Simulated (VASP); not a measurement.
# Cs (Im-3m) in VASP: further runs

Cs is run at these levels: PBE+D3(BJ); tasks: single point, relaxation of cell and atoms.

Everything below comes from runs of VASP 6.6.1. Logs are shortened: lines on timing, memory, paths and dates and some standing lists are left out, and cuts for length are marked.

### 1 The cell of the first run

It takes space group Im-3m (No. 229, cubic). Conventional cell: a = 6.050 Å, b = 6.050 Å, c = 6.050 Å, α = 90.00°, β = 90.00°, γ = 90.00°.

### 2 Single point, PBE+D3(BJ)

INCAR

```
SYSTEM = Cs
PREC     = Accurate       ! precision mode
ENCUT    = 520            ! plane-wave cutoff, eV
EDIFF    = 1E-6           ! SCF threshold, eV
ISMEAR   = 1              ! smearing method
SIGMA    = 0.1            ! smearing width, eV
LREAL    = .False.        ! projectors in reciprocal space
LASPH    = .True.         ! aspherical terms in the spheres
NELM     = 100            ! most SCF steps
ALGO     = Normal         ! electronic algorithm
ISIF     = 2              ! what is computed and relaxed
LWAVE    = .False.        ! write WAVECAR
LCHARG   = .False.        ! write CHGCAR
GGA      = PE             ! functional
IVDW     = 12             ! dispersion correction
NBANDS   = 10             ! bands
```

KPOINTS

```
regular mesh
0
Gamma
  10 10 10
  0 0 0
```

POSCAR

```
Cs
1.0
   -3.0250000000      3.0250000000      3.0250000000
    3.0250000000     -3.0250000000      3.0250000000
    3.0250000000      3.0250000000     -3.0250000000
Cs
1
Direct
    0.0000000000      0.0000000000      0.0000000000
```

Potentials or basis: VASP PAW PBE potentials, release 64 (Cs_sv).

Run with:

```bash
cat potpaw_PBE.64/Cs_sv/POTCAR > POTCAR
mpirun -np 1 vasp_std > vasp.out
```

OUTCAR:

```text
SYSTEM = Cs
   PREC = Accurate
   ENCUT = 520
   EDIFF = 1E-6
   ISMEAR = 1
   LREAL = .False.
   LASPH = .True.
   NELM = 100
   ISIF = 2
   GGA = PE
   IVDW = 12
 IVDW          = 12

 ion  position               nearest neighbor table
   1  0.000  0.000  0.000-

  LATTYP: Found a body centered cubic cell.
 ALAT       =     6.0500000000

  Lattice vectors:

 A1 = (  -3.0250000000,   3.0250000000,   3.0250000000)
 A2 = (   3.0250000000,  -3.0250000000,   3.0250000000)
 A3 = (   3.0250000000,   3.0250000000,  -3.0250000000)

Analysis of symmetry for initial positions (statically):
=====================================================================
 Subroutine PRICEL returns:
 Original cell was already a primitive cell.

 Routine SETGRP: Setting up the symmetry group for a
 body centered cubic supercell.

 Subroutine GETGRP returns: Found 48 space group operations
 (whereof 48 operations were pure point group operations)
 out of a pool of 48 trial point group operations.

The static configuration has the point symmetry O_h .

Analysis of symmetry for dynamics (positions and initial velocities):
=====================================================================
 Subroutine PRICEL returns:
 Original cell was already a primitive cell.

 Routine SETGRP: Setting up the symmetry group for a
 body centered cubic supercell.

 Subroutine GETGRP returns: Found 48 space group operations
 (whereof 48 operations were pure point group operations)
 out of a pool of 48 trial point group operations.

The dynamic configuration has the point symmetry O_h .

 Subroutine INISYM returns: Found 48 space group operations
 (whereof 48 operations are pure point group operations),
 and found     1 'primitive' translations

----------------------------------------------------------------------------------------

                                     Primitive cell

  volume of cell :     110.7226

  direct lattice vectors                    reciprocal lattice vectors
    -3.025000000  3.025000000  3.025000000     0.000000000  0.165289256  0.165289256
     3.025000000 -3.025000000  3.025000000     0.165289256  0.000000000  0.165289256
     3.025000000  3.025000000 -3.025000000     0.165289256  0.165289256  0.000000000

  length of vectors
     5.239453693  5.239453693  5.239453693     0.233754308  0.233754308  0.233754308

  position of ions in fractional coordinates (direct lattice)
     0.000000000  0.000000000  0.000000000

[... 79 lines left out ...]
   IBRION =     -1    ionic relax: 0-MD 1-quasi-New 2-CG
   NFREE  =      0    steps in history (QN), initial steepest desc. (CG)
   ISIF   =      2    stress and relaxation
   ISYM   =      2    0-nonsym 1-usesym 2-fastsym
   POTIM  = 0.5000    time-step for ionic-motion
   TEBEG  =    0.0;   TEEND  =   0.0 temperature during run
   PSTRESS=    0.0 pullay stress
   NELECT =       9.0000    total number of electrons
   NUPDOWN=      -1.0000    fix difference up-down
   EMIN   =  10.00;   EMAX   =-10.00  energy-range for DOS
   EFERMI =   0.00;   METHOD = LEGACY
   ISMEAR =     1;   SIGMA  =   0.10  broadening in eV -4-tet -1-fermi 0-gaus
   EFERMI_NEDOS =   21; number of points for ismear=-14 and -15
   IALGO  =     38    algorithm
   IMIX   =      4    mixing-type and parameters
     AMIX     =   0.40;   BMIX     =  1.00
     AMIX_MAG =   1.60;   BMIX_MAG =  1.00
  volume/ion in A,a.u.               =     110.72       747.19
  Fermi-wavevector in a.u.,A,eV,Ry     =   0.709159  1.340116  6.842458  0.502907
  Thomas-Fermi vector in A             =   1.795667
   LORBIT       =      0    0 simple, 1 ext, 2 COOP (PROOUT), +10 PAW based schemes
   GGA     = PE    functional components
   LHFCALC =     F    Hartree Fock is set to
   AEXX    =    0.0000 exact exchange contribution
   IVDW    =    12    specifies the selected vdW correction
   LEPSILON=     F    determine dielectric tensor
   LRPA    =     F    only Hartree local field effects (RPA)
 non-spin polarized calculation
 Methfessel and Paxton  Order N= 1 SIGMA  =   0.10
  energy-cutoff  :      520.00
  volume of cell :      110.72
 maximum number of plane-waves:      3043
   NGX = 19   NGY = 19   NGZ = 19

 number of electron       8.9999998 magnetization

 Free energy of the ion-electron system (eV)
  ---------------------------------------------------
  ext. energy  EPLUGINS =         0.00000000
  ---------------------------------------------------
  free energy    TOTEN  =        -0.84436827 eV

  energy without entropy =       -0.84187285  energy(sigma->0) =       -0.84353646

 E-fermi :   0.5608     XC(G=0):  -5.5033

 val. band max:        0.5266679016   @ k =  -0.3000   0.3000   0.3000
 cond. band min:       0.5701341690   @ k =   0.5000   0.0000   0.0000
 fundamental gap:      0.0434662674
 Fermi energy:         0.5607645560

 k-point     1 :       0.0000    0.0000    0.0000
  band No.  band energies     occupation
      1     -23.2869      2.00000
      2     -10.0238      2.00000
      3     -10.0238      2.00000
      4     -10.0238      2.00000
      5      -1.1665      2.00000
      6       3.0655      0.00000
      7       3.0655      0.00000
      8       3.0655      0.00000
      9       3.9516      0.00000
     10       3.9516      0.00000
[... 287 lines left out ...]
 k-point    24 :      -0.3000    0.3000    0.1000
  band No.  band energies     occupation
      1     -23.2809      2.00000
      2     -10.1253      2.00000
      3     -10.0631      2.00000
      4     -10.0357      2.00000
      5      -0.1408      2.00000
      6       2.0555     -0.00000
      7       2.5058     -0.00000
      8       3.3315      0.00000
      9       4.0323      0.00000
     10       4.3221      0.00000

 [... further k-points ...]

------------------------ aborting loop because EDIFF is reached ----------------------------------------

 Edisp (eV)   -0.09227

 E8    (eV) :    -0.0552

  FORCE on cell =-STRESS in cart. coord.  units (eV):
  Direction    XX          YY          ZZ          XY          YZ          ZX
  --------------------------------------------------------------------------------------
  -------------------------------------------------------------------------------------
  Total      -0.01012    -0.01012    -0.01012     0.00000     0.00000    -0.00000
  in kB      -0.14640    -0.14640    -0.14640     0.00000     0.00000    -0.00000
  external pressure =       -0.15 kB  Pullay stress =        0.00 kB

 VOLUME and BASIS-vectors are now :
 -----------------------------------------------------------------------------
  energy-cutoff  :      520.00
  volume of cell :      110.72
      direct lattice vectors                 reciprocal lattice vectors
    -3.025000000  3.025000000  3.025000000     0.000000000  0.165289256  0.165289256
     3.025000000 -3.025000000  3.025000000     0.165289256  0.000000000  0.165289256
     3.025000000  3.025000000 -3.025000000     0.165289256  0.165289256  0.000000000

 POSITION                                       TOTAL-FORCE (eV/Angst)
 -----------------------------------------------------------------------------------
      0.00000      0.00000      0.00000        -0.000000      0.000000      0.000000
 -----------------------------------------------------------------------------------
    total drift:                                0.000000     -0.000000     -0.000000

  FREE ENERGIE OF THE ION-ELECTRON SYSTEM (eV)
  ---------------------------------------------------
  free  energy   TOTEN  =        -0.9366371472 eV

  energy  without entropy=       -0.9341417259  energy(sigma->0) =       -0.93580534
```

Run time: 54 s. Hardware: 1 thread of Intel Xeon 8259CL, shared host; peak memory 0.26 GiB.

What came out:

- Free energy: -0.9366 eV
- Pressure: 0.0 GPa
- Band gap on the k mesh: zero (an odd number of electrons rules out a gap without spin polarisation)
- Dispersion energy per atom: -0.092 eV

Levels at points of the mesh, in eV from the Fermi level:
```tsv
k point	band 1	band 2	band 3	band 4	band 5	band 6	band 7	band 8	band 9
(0.00, 0.00, 0.00)	-23.85	-10.58	-10.58	-10.58	-1.73	2.50	2.50	2.50	3.39
(0.50, 0.00, 0.00)	-23.84	-10.74	-10.64	-10.58	0.01	0.90	1.63	3.24	3.86
(0.50, 0.50, 0.50)	-23.83	-10.70	-10.70	-10.70	0.60	0.60	3.10	3.10	3.10
```

Caveat: spin-orbit coupling is left out, which moves the levels of the heavy elements.

### 3 Relaxation of cell and atoms, PBE+D3(BJ)

INCAR

```
SYSTEM = Cs
PREC = Accurate ; ENCUT = 600
EDIFF = 1E-6 ; ISMEAR = 1
SIGMA = 0.1 ; LREAL = .False.
LASPH = .True. ; NELM = 60
ALGO = Normal ; ISIF = 3
LWAVE = .False. ; LCHARG = .False.
GGA = PE ; IVDW = 12
IBRION = 2 ; NSW = 80
EDIFFG = -0.005
```

KPOINTS is that of step 2.

POSCAR is that of step 2.

Potentials or basis: VASP PAW PBE potentials, release 64 (Cs_sv).

Run with:

```bash
cat potpaw_PBE.64/Cs_sv/POTCAR > POTCAR
mpirun -np 1 vasp_std > vasp.out
```

It took 2.1 min on 1 thread of Intel Xeon 8259CL, shared host; peak memory 0.3 GiB.

The run converged. Its results:

```yaml
Free_energy: -0.9367 eV
Relaxed_volume: 110.25 Å³/atom
Relaxed_cell: a = 5.232 Å, b = 5.232 Å, c = 5.232 Å, α = 109.47°, β = 109.47°, γ = 109.47°
Space_group_after_relaxing_to_0.1_Å: Im-3m (No. 229)
Energy_gained_by_relaxing: 0.0 meV/atom
Ionic_steps: 3
Pressure_after_relaxing: 0.0 GPa
Band_gap_on_the_k_mesh: zero (an odd number of electrons rules out a gap without spin polarisation)
Dispersion_energy_per_atom: -0.093 eV
```

Final structure:
```yaml
crystal:
  lattice:
    - [-3.02067, 3.02067, 3.02067]
    - [3.02067, -3.02067, 3.02067]
    - [3.02067, 3.02067, -3.02067]
  atoms:
    - { symbol: Cs, position: [0.00000, 0.00000, 0.00000] }
```

Levels at points of the mesh, in eV from the Fermi level:
| k point | band 1 | band 2 | band 3 | band 4 | band 5 | band 6 | band 7 | band 8 |
| --- | --- | --- | --- | --- | --- | --- | --- | --- |
| (0.00, 0.00, 0.00) | -23.85 | -10.58 | -10.58 | -10.58 | -1.73 | 2.51 | 2.51 | 2.51 |
| (0.50, 0.00, 0.00) | -23.84 | -10.74 | -10.63 | -10.58 | 0.01 | 0.91 | 1.63 | 3.25 |
| (0.50, 0.50, 0.50) | -23.83 | -10.69 | -10.69 | -10.69 | 0.60 | 0.60 | 3.11 | 3.11 |

Caveat: spin-orbit coupling is left out, which moves the levels of the heavy elements.

The gap in the log of VASP goes by the Fermi energy; the results here count the filled bands.